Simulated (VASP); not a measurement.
A convergence study with VASP on Pt (fcc): one setting is varied, all else stays as given below, so the limit is that of these other settings.

```
Pt
1.0
    0.00000     1.96000     1.96000
    1.96000     0.00000     1.96000
    1.96000     1.96000     0.00000
Pt
1
Cartesian
  0.00000   0.00000   0.00000
```

The numbers are results of LDA (Ceperley-Alder, Perdew-Zunger), VASP's LDA PAW potentials (set 64) (plane waves; VASP 6.6.1), not measurements. The tightest run used: 550 eV cut-off, 22×22×22 Monkhorst-Pack mesh, first-order Methfessel-Paxton smearing of 0.10 eV, potentials Pt.

```json
[
 {"setting": "1×1×1 mesh", "E (eV/atom)": "-17.4889", "pressure (GPa)": "-82.89", "irreducible k-points": "1"},
 {"setting": "2×2×2 mesh", "E (eV/atom)": "-7.6678", "pressure (GPa)": "-3.43", "irreducible k-points": "2"},
 {"setting": "3×3×3 mesh", "E (eV/atom)": "-6.8511", "pressure (GPa)": "3.95", "irreducible k-points": "4"},
 {"setting": "4×4×4 mesh", "E (eV/atom)": "-7.4801", "pressure (GPa)": "-5.42", "irreducible k-points": "10"},
 {"setting": "5×5×5 mesh", "E (eV/atom)": "-7.1855", "pressure (GPa)": "-0.24", "irreducible k-points": "10"},
 {"setting": "6×6×6 mesh", "E (eV/atom)": "-7.5194", "pressure (GPa)": "-5.43", "irreducible k-points": "28"},
 {"setting": "7×7×7 mesh", "E (eV/atom)": "-7.4594", "pressure (GPa)": "-3.57", "irreducible k-points": "20"},
 {"setting": "8×8×8 mesh", "E (eV/atom)": "-7.4959", "pressure (GPa)": "-5.28", "irreducible k-points": "60"},
 {"setting": "9×9×9 mesh", "E (eV/atom)": "-7.5319", "pressure (GPa)": "-5.68", "irreducible k-points": "35"}
]
```

**Question.** These are the cheaper rows. Estimate the results at 22×22×22 mesh, and how far the last row shown lies from them.

**Answer.** 
| quantity | tightest run | last row shown is off by |
|---|---|---|
| E (eV/atom) | -7.5009 | -0.0310 |
| pressure (GPa) | -5.27 | -0.41 |

The compound is Pt in the fcc structure. The cell was not relaxed at this level.
